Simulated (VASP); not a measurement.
Consider the following.

```cif
data_N4Zr4
_chemical_formula_sum 'Zr4 N4'
_space_group_name_H-M_alt 'Fm-3m'
_space_group_IT_number 225
_space_group_name_Hall '-F 4 2 3'
_cell_length_a 4.55412
_cell_length_b 4.55412
_cell_length_c 4.55412
_cell_angle_alpha 90.000
_cell_angle_beta 90.000
_cell_angle_gamma 90.000
loop_
_atom_site_label
_atom_site_type_symbol
_atom_site_symmetry_multiplicity
_atom_site_Wyckoff_symbol
_atom_site_fract_x
_atom_site_fract_y
_atom_site_fract_z
_atom_site_occupancy
Zr1 Zr 4 a 0.00000 0.00000 0.00000 1
N1 N 4 b 0.50000 0.50000 0.50000 1
```
(The calculation used a cell of 2 atoms; values per cell refer to that cell.)

Method: PBEsol GGA, VASP's PBE PAW potentials (set 64) (plane waves; VASP). Settings: 600 eV cut-off, 12×12×12 Γ-centred mesh, first-order Methfessel-Paxton smearing of 0.10 eV, potentials Zr_sv N.

Each relaxation starts from this cell; other phases were not tried.

### Question
The cell is relaxed at 2 GPa. What happens?

### Answer
The volume per atom goes from 11.81 to 11.71 Å³ (-0.8 %), and the cell becomes a = 4.542 Å, b = 4.542 Å, c = 4.542 Å, α = 90.00°, β = 90.00°, γ = 90.00°, space group Fm-3m.

### Question
The cell is relaxed at 20 GPa. What happens?

### Answer
The volume per atom goes from 11.81 to 11.06 Å³ (-6.3 %), and the cell becomes a = b = c = 4.4562 Å, α = β = γ = 90.00°, space group Fm-3m.

Failed runs are left out, and for metals the shear rows, which the mesh's noise covers.

The compound is ZrN in the rock salt structure. The electron count is odd and the run is not spin-polarised, which forces a metal.
